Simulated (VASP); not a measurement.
OSZICAR of a VASP run on YN (rock salt):

OSZICAR:
```
       N       E                     dE             d eps       ncg     rms          rms(c)
DAV:   1     0.579444385057E+02    0.57944E+02   -0.88851E+03   704   0.135E+03
DAV:   2    -0.184312023382E+02   -0.76376E+02   -0.69586E+02   888   0.260E+02
DAV:   3    -0.218010659017E+02   -0.33699E+01   -0.33470E+01   900   0.488E+01
DAV:   4    -0.219181425613E+02   -0.11708E+00   -0.11704E+00   900   0.900E+00
DAV:   5    -0.219204687683E+02   -0.23262E-02   -0.23261E-02   896   0.104E+00    0.317E+01
DAV:   6    -0.184037856743E+02    0.35167E+01   -0.17960E+01   812   0.309E+01    0.327E+01
DAV:   7    -0.182432952003E+02    0.16049E+00   -0.13180E+00   868   0.876E+00    0.242E+01
DAV:   8    -0.182350064848E+02    0.82887E-02   -0.27406E-01   848   0.497E+00    0.883E+00
DAV:   9    -0.182232536162E+02    0.11753E-01   -0.43204E-02   832   0.180E+00    0.699E-01
DAV:  10    -0.182234029507E+02   -0.14933E-03   -0.73351E-04   888   0.277E-01    0.615E-01
DAV:  11    -0.182236122470E+02   -0.20930E-03   -0.83466E-04   788   0.321E-01    0.104E-01
DAV:  12    -0.182236017644E+02    0.10483E-04   -0.79385E-05   832   0.809E-02    0.121E-01
DAV:  13    -0.182236012400E+02    0.52445E-06   -0.27259E-06   768   0.169E-02
   1 F= -.18828497E+02 E0= -.18828490E+02  d E =-.188285E+02
       N       E                     dE             d eps       ncg     rms          rms(c)
DAV:   1    -0.182368899874E+02   -0.13288E-01   -0.55900E-01   960   0.647E+00    0.174E+00
DAV:   2    -0.182151698661E+02    0.21720E-01   -0.42785E-02   836   0.182E+00    0.705E-01
DAV:   3    -0.182106022032E+02    0.45677E-02   -0.25672E-02  1064   0.108E+00    0.777E-01
DAV:   4    -0.182107810336E+02   -0.17883E-03   -0.18285E-03   948   0.322E-01    0.518E-01
DAV:   5    -0.182115807764E+02   -0.79974E-03   -0.10718E-03  1108   0.188E-01    0.504E-02
DAV:   6    -0.182115966113E+02   -0.15835E-04   -0.10911E-04  1036   0.808E-02    0.511E-02
DAV:   7    -0.182116172225E+02   -0.20611E-04   -0.20453E-05   992   0.431E-02    0.270E-03
DAV:   8    -0.182116170033E+02    0.21920E-06   -0.12071E-06   580   0.864E-03
   2 F= -.18828148E+02 E0= -.18828128E+02  d E =0.349503E-03
       N       E                     dE             d eps       ncg     rms          rms(c)
DAV:   1    -0.182264587975E+02   -0.14842E-01   -0.16147E-01   956   0.347E+00    0.933E-01
DAV:   2    -0.182201731025E+02    0.62857E-02   -0.12757E-02   852   0.100E+00    0.391E-01
DAV:   3    -0.182188660500E+02    0.13071E-02   -0.79801E-03  1052   0.590E-01    0.422E-01
DAV:   4    -0.182189347163E+02   -0.68666E-04   -0.44558E-04   916   0.161E-01    0.284E-01
DAV:   5    -0.182191588132E+02   -0.22410E-03   -0.31711E-04  1108   0.104E-01    0.282E-02
DAV:   6    -0.182191637478E+02   -0.49346E-05   -0.33292E-05  1052   0.446E-02    0.287E-02
DAV:   7    -0.182191659612E+02   -0.22134E-05   -0.58060E-06   896   0.244E-02    0.204E-03
DAV:   8    -0.182191661529E+02   -0.19174E-06   -0.46746E-07   416   0.554E-03
   3 F= -.18829398E+02 E0= -.18829386E+02  d E =-.900299E-03
```

Problem. Which electronic solver shows in the log?

Solution. It is blocked Davidson (ALGO = Normal, or the opening steps of other solvers). The INCAR had ALGO = Normal.

Problem. Can the final energy be trusted as converged?

Solution. The run converged. It stopped with EDIFF = 1E-6, NELM = 100, NSW = 60 and EDIFFG = -0.01 after 3 ionic steps (PBE GGA with D4 dispersion, plane waves, VASP's PBE PAW potentials (set 64)).

The compound is YN in the rock salt structure. This run relaxes it. Symmetry was kept, so distortions that lower it aren't found.
